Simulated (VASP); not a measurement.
VASP ran on this input.

**POSCAR**
```
CaF2
1
    0.0000000000     2.7846000000     2.7846000000
    2.7846000000     0.0000000000     2.7846000000
    2.7846000000     2.7846000000     0.0000000000
Ca F
1 3
Direct
  0.0000000000   0.0000000000   0.0000000000
  0.2500000000   0.2500000000   0.2500000000
  0.7500000000   0.7500000000   0.7500000000
  0.8000000000   0.8000000000   0.8000000000
```

File KPOINTS:
```
Automatic mesh
0
Gamma
5 5 5
0 0 0
```

INCAR:
```
SYSTEM = CaF2
PREC = Accurate
ENCUT = 520
EDIFF = 1E-6
NELM = 40
ALGO = Normal
LREAL = .FALSE.
LASPH = .TRUE.
ISMEAR = 0
SIGMA = 0.05
GGA = PE
LWAVE = .FALSE.
LCHARG = .FALSE.
ISIF = 2
```

POTCAR, in this order: Ca_sv F (PBE.64 set). Program: vasp_std.

Q: What happens when VASP runs on this input?

A: There is a fault: one atom is typed twice, on or next to the same site. The run ends without an error.

### standard output
```
 POSCAR found type information on POSCAR CaF
 POSCAR found :  2 types and       4 ions
 Reading from existing POTCAR
 Reading from existing POTCAR
 LDA part: xc-table for (Slater+PW92), standard interpolation

 -----------------------------------------------------------------------------
|                                                                             |
|           W    W    AA    RRRRR   N    N  II  N    N   GGGG   !!!           |
|           W    W   A  A   R    R  NN   N  II  NN   N  G    G  !!!           |
|           W    W  A    A  R    R  N N  N  II  N N  N  G       !!!           |
|           W WW W  AAAAAA  RRRRR   N  N N  II  N  N N  G  GGG   !            |
|           WW  WW  A    A  R   R   N   NN  II  N   NN  G    G                |
|           W    W  A    A  R    R  N    N  II  N    N   GGGG   !!!           |
|                                                                             |
|     The distance between some ions is very small. Please check the          |
|     nearest-neighbor list in the OUTCAR file.                               |
|     I HOPE YOU KNOW WHAT YOU ARE DOING!                                     |
|                                                                             |
 -----------------------------------------------------------------------------

 POSCAR, INCAR and KPOINTS ok, starting setup
 WAVECAR not read
 entering main loop
       N       E                     dE             d eps       ncg     rms          rms(c)
DAV:   1     0.614908129168E+03    0.61491E+03   -0.20043E+04   722   0.169E+03
DAV:   2     0.294362833174E+03   -0.32055E+03   -0.31241E+03   803   0.503E+02
DAV:   3     0.265722661825E+03   -0.28640E+02   -0.27490E+02  1074   0.127E+02
DAV:   4     0.264855811399E+03   -0.86685E+00   -0.86243E+00  1116   0.208E+01
DAV:   5     0.264833836914E+03   -0.21974E-01   -0.21945E-01   940   0.248E+00    0.233E+01
DAV:   6     0.273608824943E+03    0.87750E+01   -0.23652E+01   913   0.435E+01    0.943E+00
DAV:   7     0.275388947906E+03    0.17801E+01   -0.58513E+00  1065   0.176E+01    0.705E+00
DAV:   8     0.276158573229E+03    0.76963E+00   -0.14926E+00   833   0.133E+01    0.197E+00
DAV:   9     0.276192238271E+03    0.33665E-01   -0.13501E-01   893   0.396E+00    0.637E-01
DAV:  10     0.276192042388E+03   -0.19588E-03   -0.29121E-02  1061   0.143E+00    0.203E-01
DAV:  11     0.276191587980E+03   -0.45441E-03   -0.27767E-03   887   0.473E-01    0.641E-02
DAV:  12     0.276191610771E+03    0.22791E-04   -0.43546E-04   885   0.188E-01    0.986E-03
DAV:  13     0.276191609445E+03   -0.13259E-05   -0.22669E-05   933   0.441E-02    0.468E-03
DAV:  14     0.276191608631E+03   -0.81422E-06   -0.44078E-06   754   0.167E-02
   1 F= 0.27619161E+03 E0= 0.27619571E+03  d E =-.821017E-02
```

**OUTCAR**
```
------------------------ aborting loop because EDIFF is reached ----------------------------------------
  FORCE on cell =-STRESS in cart. coord.  units (eV):
  Direction    XX          YY          ZZ          XY          YZ          ZX
  --------------------------------------------------------------------------------------
  Total      316.8804589    316.8804589    316.8804589    311.6944969    311.6944969    311.6944969
  in kB    11756.7582660  11756.7582660  11756.7582660  11564.3510052  11564.3510052  11564.3510052
  external PRESSURE =   11756.7582660 kB  Pullay stress =       0.0000000 kB
  volume of cell :       43.18
      direct lattice vectors                 reciprocal lattice vectors
     0.000000000  2.784600000  2.784600000    -0.179559003  0.179559003  0.179559003
     2.784600000  0.000000000  2.784600000     0.179559003 -0.179559003  0.179559003
     2.784600000  2.784600000  0.000000000     0.179559003  0.179559003 -0.179559003
 POSITION                                       TOTAL-FORCE (eV/Angst)
 -----------------------------------------------------------------------------------
      0.00000      0.00000      0.00000         0.105774      0.105774      0.105774
      1.39230      1.39230      1.39230        -0.240963     -0.240963     -0.240963
      4.17690      4.17690      4.17690     -1116.220859  -1116.220859  -1116.220859
      4.45536      4.45536      4.45536      1116.356048   1116.356048   1116.356048
 -----------------------------------------------------------------------------------
    total drift:                               -0.000247     -0.000247     -0.000247
  FREE ENERGIE OF THE ION-ELECTRON SYSTEM (eV)
  ---------------------------------------------------
  free  energy   TOTEN  =       276.1916086312 eV

  energy  without entropy=      276.1998188016  energy(sigma->0) =      276.19571372
```
(Selected blocks of OUTCAR.)

To mend it, correct POSCAR.
POSCAR:
```
CaF2
1
    0.0000000000     2.7846000000     2.7846000000
    2.7846000000     0.0000000000     2.7846000000
    2.7846000000     2.7846000000     0.0000000000
Ca F
1 2
Direct
  0.0000000000   0.0000000000   0.0000000000
  0.2500000000   0.2500000000   0.2500000000
  0.7500000000   0.7500000000   0.7500000000
```
The mended run (PBE GGA, plane waves, VASP's PBE PAW potentials (set 64)) converges, and its OSZICAR ends with
```
   1 F= -.17334966E+02 E0= -.17334966E+02  d E =-.102180E-13
```

The electron count is odd and the run is not spin-polarised, which forces a metal.
